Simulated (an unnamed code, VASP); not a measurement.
# InP in two plane-wave programs

One calculation is typed for both programs; each brings its own data sets. How far apart do they land? The cell is generated by rule, not measured, and may not be a known phase. The structure shown is the end of the unnamed-code relaxation below.

Main program and level: unnamed code; plane waves, with VASP 6.6.1 beside it; r2SCAN.

## (1) The structure

Symmetry: I-4m2, No. 119, tetragonal system. The conventional cell has a = 4.052 Å, b = 4.052 Å, c = 6.092 Å, α = 90.00°, β = 90.00°, γ = 90.00°. Nearest to In lie 4 P at 2.53 Å. Nearest to P lie 4 In at 2.53 Å. Farther neighbours are not listed.

## (2) the unnamed code: relaxation, r2SCAN

The unnamed code runs on its default PAW (the set named soft_2) files.

This run makes the geometry at which the two programs are then compared.

Input file input.yaml:

```yaml
crystal:
  lattice:
    - [4.052, 0.0, 0.0]
    - [0.0, 4.052, 0.0]
    - [0.0, 0.0, 6.1207246517]
  atoms:
    - { symbol: In, position: [0.0, 0.0, 0.0] }
    - { symbol: P, position: [0.5, 0.0, 0.25] }
    - { symbol: In, position: [0.5, 0.5, 0.5] }
    - { symbol: P, position: [0.0, 0.5, 0.75] }
kpoints:
  mp_grid: { grid: [6, 6, 4] }
scf:
  occupations: { method: fixed }
  max_iter: 120
hamiltonian:
  xc: r2scan
output: {}
relax:
  f_tol: 0.01
  max_steps: 40
  cell: { fix: [a, b, angles] }
```

Started as:

```bash
$ dft run input.yaml --threads 4 --pin off --max-ram 10240MiB --backend cpu --events-out ev --progress --plain --runs-dir out
```

Numbers of over 12 decimals in the logs are rounded to 6 here.

What it wrote:

```text
Engine: dft, aarch64-unknown-linux-gnu
Pseudopotentials: kind: paw
Pseudopotential: In, paw, valence charge 13, recommended cutoff 500 eV (meta_gga), In.paw
Pseudopotential: P, paw, valence charge 5, recommended cutoff 500 eV (meta_gga), P.paw
Functional definition: r2SCAN
  parameter k0 = 0.174
  parameter k1 = 0.065
  parameter a1 = 4.9479
  exchange = r2scan_x(k0 = k0, k1 = k1, a1 = a1)
  correlation = r2scan_c
Crystal: 4 atoms, lattice volume = 100.494 Å³
Basis set: ecut = 500 eV, 2583 PW (Γ), exchange–correlation on 120×120×180 points (64 copies of the dense FFT grid, shifted against one another)
Bands: 22, of which v1, the nominal top of the filled ones, is band 18 counted from 1 (17 counted from 0)
Symmetry: 16 space group operations
Space group: I-4m2 (ITA 119), of the structure as read, at distance tolerance 4.6e-5 Å
k-points: 30 of 144 (time reversal used)
Non-local potential: In, projectors of the file, l = 0: 2, l = 1: 2, l = 2: 2, l = 3: 2
Non-local potential: P, projectors of the file, l = 0: 2, l = 1: 2, l = 2: 2
PAW form: soft (Blöchl's): semilocal exchange-correlation on the pseudo side does not see the compensation charge
PAW frozen core: In, regenerated for the run's functional (the file was generated under x = pbe(κ = 0.804, μ = 0.219515), c = pbe(β = 0.066725))
PAW frozen core: P, regenerated for the run's functional (the file was generated under x = pbe(κ = 0.804, μ = 0.219515), c = pbe(β = 0.066725))
PAW one-centre angular grid: In, 590 points (default); XC on 289 of its mesh's 2783 points in the sphere
PAW one-centre angular grid: P, 302 points (default); XC on 160 Gauss nodes
Initial density: superposition of atomic densities (neutral atoms: chi_scale 0, normalization atom), corrected by the library's trained network
Initial wavefunctions: pseudopotential atomic-orbital guess
Functional: x = r2scan, c = r2scan; τ floored in thin density (d = 2e-4 eV/Å³)
SCF iter   1: F=—  HF=-12743.395482 eV  |F-HF|=—  |Δ(HF+E_count)|=         —  Δρ=6.74e-3  dr2=3.42e-2  dr2_τ=2.25e-2  ethr=1.77e-3  ⟨swp⟩=5.0  Hψ=2992  notcnv=0  defer=58
preconditioner: auto → Resta (q_TF=auto, 2.299 Å⁻¹)  ε∞=3.5  [insulator: Δε(μ)=0.971 eV  Ē_g=14.059 eV  n_scr=20 (ndim 8)  ℏωp=22.2 eV  f_vac=0.018  ε∞_Penn≈3.5]
SCF iter   2: F=—  HF=-12743.411141 eV  |F-HF|=—  |Δ(HF+E_count)|=   1.57e-2  Δρ=2.51e-3  dr2=3.87e-3  dr2_τ=1.98e-4  ethr=9.51e-5  ⟨swp⟩=2.9  Hψ=1532  notcnv=0  defer=60
SCF iter   3: F=—  HF=-12743.411489 eV  |F-HF|=—  |Δ(HF+E_count)|=   3.48e-4  Δρ=9.08e-4  dr2=6.35e-4  dr2_τ=1.46e-5  ethr=1.07e-5  ⟨swp⟩=2.9  Hψ=1154  notcnv=0  defer=60
SCF iter   4: F=—  HF=-12743.411644 eV  |F-HF|=—  |Δ(HF+E_count)|=   1.56e-4  Δρ=1.02e-4  dr2=1.62e-5  dr2_τ=5.21e-7  ethr=1.76e-6  ⟨swp⟩=2.8  Hψ=1038  notcnv=0  defer=60
SCF iter   5: F=—  HF=-12743.411647 eV  |F-HF|=—  |Δ(HF+E_count)|=   3.10e-6  Δρ=2.00e-5  dr2=4.32e-7  dr2_τ=2.47e-8  ethr=4.50e-8  ⟨swp⟩=2.0  Hψ=1182  notcnv=0  defer=60
SCF iter   6: F=-12743.411647 eV  HF=-12743.411647 eV  |F-HF|=4.58e-9  |Δ(HF+E_count)|=   2.43e-8  Δρ=3.47e-6  dr2=1.66e-8  dr2_τ=7.13e-10  ethr=2.78e-10  ⟨swp⟩=5.7  Hψ=2665  notcnv=0
SCF 1 converged in 6 iterations: F = -12743.411647 eV  dr2 = 1.66e-8
  greatest PAW one-centre occupation: 0.981 electrons in one spin orbital (limit 2), on the In atom at site 2 (counted from 0), in its partial waves of l = 2
relax step   1: F+E_penalty+E_count = -12743.41164735 eV  Δ(F+E_penalty+E_count) = +0.000e0 eV  max|allowed force component| = 1.795e-16 eV/Å  Δτ_max = 0.0000 Å  P = +1.700 GPa  Ω = 100.494 Å³  fix = [a, b, alpha, beta, gamma]  reactions: a +2.830, b +2.830 GPa  (6 SCF iters, dr2 threshold 1.00e-7 eV, accepted)
[...]
relax step   2: F+E_penalty+E_count = -12743.41248343 eV  Δ(F+E_penalty+E_count) = -8.361e-4 eV  max|allowed force component| = 1.700e-16 eV/Å  Δτ_max = 0.0000 Å  P = +2.166 GPa  Ω = 99.914 Å³  energy of the carried Pulay correction = +5.602e-5 eV  fix = [a, b, alpha, beta, gamma]  reactions: a +3.183, b +3.183 GPa  (6 SCF iters, dr2 threshold 4.00e-7 eV, accepted)
[...]
relax step   3: F+E_penalty+E_count = -12743.41251772 eV  Δ(F+E_penalty+E_count) = -3.429e-5 eV  max|allowed force component| = 1.188e-16 eV/Å  Δτ_max = 0.0000 Å  P = +2.076 GPa  Ω = 100.024 Å³  energy of the carried Pulay correction = +4.536e-5 eV  fix = [a, b, alpha, beta, gamma]  reactions: a +3.115, b +3.115 GPa  (4 SCF iters, dr2 threshold 4.30e-8 eV, accepted)
[...]
relax step   4: F+E_penalty+E_count = -12743.41247442 eV  Δ(F+E_penalty+E_count) = +4.329e-5 eV  max|allowed force component| = 1.102e-16 eV/Å  Δτ_max = 0.0000 Å  P = +2.076 GPa  Ω = 100.024 Å³  fix = [a, b, alpha, beta, gamma]  reactions: a +3.115, b +3.115 GPa  stress off target by 1.44e-3 GPa on what of the cell is left free  SCF on the basis re-selected at this cell (its energy is not comparable with the rows above)  (5 SCF iters)
basis re-selected at this cell: Δ(F+E_penalty+E_count) = +4.329e-5 eV, ΔP = -0.000 GPa vs the last step (what re-selecting the basis moved, of the pressure what is left beyond the Pulay correction that the steps carried, after the strain that the cell walked since its last selection, with what the two solves' SCF thresholds leave and, on support functions, any second-order correction that the steps lacked; it is no m [...]
SCF converged after 5 iterations
Free energy (F): -12743.412474 eV
Harris-Foulkes:  -12743.412474 eV  (|F-HF|=5.46e-12)
Internal energy: -12743.412474 eV  (E = F + TS)
E sigma→0 (E₀):  -12743.412474 eV
Fermi energy:    7.011632 eV
--- Per-component energies (eV) ---
  E_band       = -120.867995
  E_kinetic    = 627.241815
  E_local      = -2789.855020  (includes V_loc(G=0)·N_el)
  E_nonlocal   = 803.261178
  E_hartree    = 1102.952408
  E_xc         = -518.385580
  E_vxc        = -342.996116  (∫ρ·V_xc dr)
  E_paw        = -9522.817129  (= ΣΔE_a)
  E_vpaw       = -644.874589  (= ΣTr[D̂ρ^β])
  E_aug_tail   = 0.000016  (compensation charges beyond the density's cutoff)
  E_vtau       = 20.449867  (kinetic-family band-sum trace: ∫τ·v_τ [+ j·A + Jᵃ·Aᵃ] dr)
  E_ewald      = -2447.559570
  E_core_change = 1.749407  (= ΣΔE_core)
  E_smearing   = -0.000000  (= −TS)
  E_closure    = -0.000000  (closes the sum)
  Σ components = -12743.412474   (vs F -12743.412474, Δ=0.00e0)
--- Forces (eV/Å), atoms counted from 1 ---
  atom   1  In    -0.00000000    -0.00000000     0.00000000
  atom   2  P      0.00000000     0.00000000    -0.00000000
  atom   3  In    -0.00000000    -0.00000000     0.00000000
  atom   4  P      0.00000000     0.00000000    -0.00000000
  max |Σ_I F_I| component: 1.08e-16 eV/Å
--- Stress (GPa, compression-positive) ---
        3.114823       0.000000       0.000000
        0.000000       3.114823       0.000000
        0.000000       0.000000      -0.001443
  P = ⅓ Tr σ = 2.0761 GPa (20.761 kbar)
--- Relaxed structure (3 steps of the walk, 3 accepted, 1 SCFs on fresh bases) ---
  F+E_penalty+E_count = -12743.41247442 eV   max|allowed force component| = 1.102e-16 eV/Å   (the final SCF, on the basis selected at the relaxed cell)
  cell:  # Å, volume = 100.0238 Å³
    - [4.052, 0, 0]
    - [0, 4.052, 0]
    - [0, 0, 6.092065]
  atoms:
    - { symbol: In, position: [0, 0, 0] }
    - { symbol: P, position: [0.5, 0, 0.250000] }
    - { symbol: In, position: [0.5, 0.5, 0.500000] }
    - { symbol: P, position: [0, 0.5, 0.75] }
```

The job ended after 13 s (4 threads of Arm Neoverse V1, shared host; peak memory 0.52 GiB).

The column dr2 measures how far the density is from self-consistency, as an energy; F and HF (Harris–Foulkes) agree once it is small.

## (3) VASP: single point, r2SCAN

The same cell, functional and mesh now go to VASP, with its own data sets.

Lines of VASP's logs that name or quote its potential files are left out.

Input file INCAR:

```
SYSTEM = InP
PREC = Accurate
ENCUT = 550
EDIFF = 1E-06
NELM = 120
ISMEAR = 0
SIGMA = 0.01
LREAL = .FALSE.
ALGO = Normal
METAGGA = R2SCAN
LASPH = .TRUE.
NBANDS = 24
LORBIT = 11
LWAVE = .FALSE.
LCHARG = .FALSE.
ISIF = 2
GGA_COMPAT = .FALSE.
EFERMI = MIDGAP
LMIXTAU = .TRUE.
```

Input file POSCAR:

```
InP
1.0
    4.0520000000      0.0000000000      0.0000000000
    0.0000000000      4.0520000000      0.0000000000
    0.0000000000      0.0000000000      6.0920652772
In P
2 2
Direct
    0.0000000000      0.0000000000      0.0000000000
    0.5000000000      0.5000000000      0.5000000000
    0.5000000000      0.0000000000      0.2500000000
    0.0000000000      0.5000000000      0.7500000000
```

Input file KPOINTS:

```
Automatic mesh
0
Gamma
6 6 4
0 0 0
```

PAW data sets: In_d and P (PBE family, release 64).

Started as:

```bash
$ mpirun -np 1 vasp_std
```

What it wrote:

```text
[banner, memory and clock lines left out]
running    1 mpi-ranks, on    1 nodes
 distrk:  each k-point on    1 cores,    1 groups
 distr:  one band on    1 cores,    1 groups

 POSCAR found type information on POSCAR InP
 POSCAR found :  2 types and       4 ions
|                                                                             |
|               ----> ADVICE to this user running VASP <----                  |
|                                                                             |
|     You enforced a specific xc type in the INCAR file but a different       |
|     [... a line on the potential file left out ...]
|     I HOPE YOU KNOW WHAT YOU ARE DOING!                                     |
|                                                                             |

 LDA part: xc-table for (None), standard interpolation
 POSCAR, INCAR and KPOINTS ok, starting setup
 FFT: planning ... GRIDC
 FFT: planning ... GRID_SOFT
 FFT: planning ... GRID
 WAVECAR not read
 entering main loop
       N       E                     dE             d eps       ncg     rms          rms(c)
DAV:   1     0.255861614604E+03    0.25586E+03   -0.17648E+04  1440   0.183E+03
DAV:   2    -0.416270898520E+02   -0.29749E+03   -0.29042E+03  1504   0.423E+02
DAV:   3    -0.706088031836E+02   -0.28982E+02   -0.28807E+02  1864   0.147E+02
DAV:   4    -0.716759005149E+02   -0.10671E+01   -0.10663E+01  1728   0.300E+01
DAV:   5    -0.717482387149E+02   -0.72338E-01   -0.72334E-01  2568   0.641E+00    0.108E+01
DAV:   6    -0.666608137405E+02    0.50874E+01   -0.42248E+00  1888   0.404E+01    0.580E+00
DAV:   7    -0.634536005708E+02    0.32072E+01   -0.10132E+00  1456   0.105E+01    0.277E+00
DAV:   8    -0.644023643365E+02   -0.94876E+00   -0.12593E+00  1472   0.880E+00    0.184E+00
DAV:   9    -0.644738828886E+02   -0.71519E-01   -0.96395E-02  1752   0.287E+00    0.978E-01
DAV:  10    -0.645060440102E+02   -0.32161E-01   -0.86159E-02  1672   0.242E+00    0.224E-01
DAV:  11    -0.645311643710E+02   -0.25120E-01   -0.33472E-02  1488   0.156E+00    0.241E-01
DAV:  12    -0.645318901197E+02   -0.72575E-03   -0.38991E-03  1664   0.533E-01    0.273E-01
DAV:  13    -0.645297485257E+02    0.21416E-02   -0.15184E-03  1856   0.312E-01    0.276E-01
DAV:  14    -0.645250173323E+02    0.47312E-02   -0.15436E-02  1488   0.912E-01    0.215E-01
DAV:  15    -0.645324054939E+02   -0.73882E-02   -0.33929E-03  1488   0.524E-01    0.117E-01
DAV:  16    -0.645323153665E+02    0.90127E-04   -0.11165E-03  1744   0.229E-01    0.348E-02
DAV:  17    -0.645325772298E+02   -0.26186E-03   -0.22191E-04  1592   0.130E-01    0.290E-02
DAV:  18    -0.645326183040E+02   -0.41074E-04   -0.16315E-05  1776   0.346E-02    0.301E-02
DAV:  19    -0.645326284425E+02   -0.10139E-04   -0.47993E-06  1368   0.207E-02    0.228E-02
DAV:  20    -0.645326325513E+02   -0.41088E-05   -0.31698E-06  1432   0.252E-02    0.158E-02
DAV:  21    -0.645326397601E+02   -0.72088E-05   -0.30181E-05  1504   0.451E-02    0.251E-02
DAV:  22    -0.645326511971E+02   -0.11437E-04   -0.84324E-06  1360   0.250E-02    0.107E-02
DAV:  23    -0.645326516947E+02   -0.49756E-06   -0.10700E-06  1208   0.115E-02
   1 F= -.64532652E+02 E0= -.64532652E+02  d E =0.000000E+00
```

Parts of OUTCAR (step 3):

```text
ion  position               nearest neighbor table
   1  0.000  0.000  0.000-   3 2.53   4 2.53   4 2.53   3 2.53
   2  0.500  0.500  0.500-   3 2.53   4 2.53   3 2.53   4 2.53
   3  0.500  0.000  0.250-   1 2.53   2 2.53   2 2.53   1 2.53
   4  0.000  0.500  0.750-   1 2.53   2 2.53   1 2.53   2 2.53

  LATTYP: Found a simple tetragonal cell.
 ALAT       =     4.0520000000
 C/A-ratio  =     1.5034711938

 Subroutine GETGRP returns: Found  8 space group operations
 (whereof  8 operations were pure point group operations)

The static configuration has the point symmetry D_2d.

 Found     30 irreducible k-points:

   k-points           NKPTS =     30   k-points in BZ     NKDIM =     30   number of bands    NBANDS=     24

   dimension x,y,z NGX =    32 NGY =   32 NGZ =   48
   dimension x,y,z NGXF=    64 NGYF=   64 NGZF=   96

   ENCUT  =  550.0 eV  40.42 Ry    6.36 a.u.   7.75  7.75 11.65*2*pi/ulx,y,z

   NELECT =      36.0000    total number of electrons

 k-points in reciprocal lattice and weights: Automatic mesh
   0.00000000  0.00000000  0.00000000       0.007
   0.16666667  0.00000000  0.00000000       0.028
   0.33333333  0.00000000  0.00000000       0.028
   0.50000000  0.00000000  0.00000000       0.014
   0.16666667  0.16666667  0.00000000       0.028
   0.33333333  0.16666667  0.00000000       0.056
   0.50000000  0.16666667  0.00000000       0.028
   0.33333333  0.33333333  0.00000000       0.028
   0.50000000  0.33333333  0.00000000       0.028
[...]
0.50000000  0.33333333  0.50000000       0.028
   0.50000000  0.50000000  0.50000000       0.007

 average (electrostatic) potential at core
       1-101.1657       2-101.1657       3 -85.6638       4 -85.6638

 E-fermi :   5.7322

 k-point     1 :       0.0000    0.0000    0.0000
  band No.  band energies     occupation
    ...
     14       2.9052      2.00000
     15       2.9052      2.00000
     16       4.8573      2.00000
     17       5.1948      2.00000
     18       5.1948      2.00000
     19       6.2695      0.00000
     20       7.3409      0.00000
     21       8.0276      0.00000
     22       9.5111      0.00000
     23       9.5111      0.00000
    ...

 k-point     2 :       0.1667    0.0000    0.0000
  band No.  band energies     occupation
    ...
     14       2.1089      2.00000
     15       3.0906      2.00000
     16       3.5585      2.00000
     17       4.3578      2.00000
     18       5.1163      2.00000
     19       7.3701      0.00000
     20       7.8015      0.00000
     21       9.1522      0.00000
     22       9.2894      0.00000
     23       9.7270      0.00000
    ...

 k-point     3 :       0.3333    0.0000    0.0000
  band No.  band energies     occupation
    ...
     14       1.4570      2.00000
     15       1.6195      2.00000
     16       3.1499      2.00000
     17       3.5941      2.00000
     18       4.8164      2.00000
     19       8.2702      0.00000
     20       8.3534      0.00000
     21       9.6231      0.00000
     22      10.3212      0.00000
     23      10.7252      0.00000
    ...

  Total        1.8881187      1.8881187     -0.0749937      0.0000000      0.0000000     -0.0000000
  in kB       30.2438072     30.2438072     -1.2012454      0.0000000      0.0000000     -0.0000000
  external PRESSURE =      19.7621230 kB  Pullay stress =       0.0000000 kB

  energy-cutoff  :      550.00
  volume of cell :      100.02
      direct lattice vectors                 reciprocal lattice vectors
     4.052000000  0.000000000  0.000000000     0.246791708  0.000000000  0.000000000
     0.000000000  4.052000000  0.000000000     0.000000000  0.246791708  0.000000000
     0.000000000  0.000000000  6.092065277     0.000000000  0.000000000  0.164147946

 POSITION                                       TOTAL-FORCE (eV/Angst)
 -----------------------------------------------------------------------------------
      0.00000      0.00000      0.00000         0.000000     -0.000000      0.000000
      2.02600      2.02600      3.04603        -0.000000      0.000000     -0.000000
      2.02600      0.00000      1.52302        -0.000000      0.000000      0.000000
      0.00000      2.02600      4.56905        -0.000000     -0.000000      0.000000
 -----------------------------------------------------------------------------------
    total drift:                                0.000000      0.000000     -0.000000

  FREE ENERGIE OF THE ION-ELECTRON SYSTEM (eV)
  ---------------------------------------------------
  free  energy   TOTEN  =       -64.5326516947 eV

  energy  without entropy=      -64.5326516947  energy(sigma->0) =      -64.53265169

 total charge
# of ion       s       p       d       tot
------------------------------------------
    1        0.818   0.808   9.905  11.531
    2        0.818   0.808   9.905  11.531
    3        1.016   1.522   0.000   2.538
    4        1.016   1.522   0.000   2.538
--------------------------------------------------
tot          3.668   4.661  19.810  28.139

[... 3 further parts left out ...]
```

The run ends at a pressure of 1.98 GPa.

## (4) Side by side

Known differences besides the potentials themselves: VASP keeps PBE cores, the unnamed code makes them for the functional; fixed occupations in the unnamed code, narrow Gaussian smearing in VASP; the cutoff is 500 eV in the unnamed code and 550 eV in VASP; the unnamed code's pressure holds a Pulay correction, VASP's none. Total energies have different zeros and are not compared.

The two programs side by side:

| quantity | unnamed code | VASP | difference |
| --- | --- | --- | --- |
| pressure (GPa) | 2.08 | 1.98 | +0.10 |
| gap on the k mesh (eV) | 1.071 | 1.075 | -0.004 |

A gap on the mesh is an upper bound, since the band edges may lie between its points.

## (5) Summary of results

```
difference in gap on the k mesh (single point, r2SCAN) : -0.0041 eV
```

In words: The difference in gap on the k mesh is -0.0041 eV (single point, r2SCAN), within the 0.08 eV picked in this series as the mark of a large difference. Such differences can come from data sets, numerical settings and the points named under the comparisons, not from the functional's error against experiment.

[Lines on the potential files, build, host, timing and source positions are cut from VASP's logs without a mark.]

[Logs are printed without paths, hosts, clocks, repeated set-up lines and the standing remarks that a program may print on its own settings, such as how far it seeks lower states.]

[Hosts, paths, dates, database ids (printed as entryN), source tags and the programs' standing remarks are cut or masked in the printed files.]

[VASP runs that did not converge can be left out without a line of their own.]
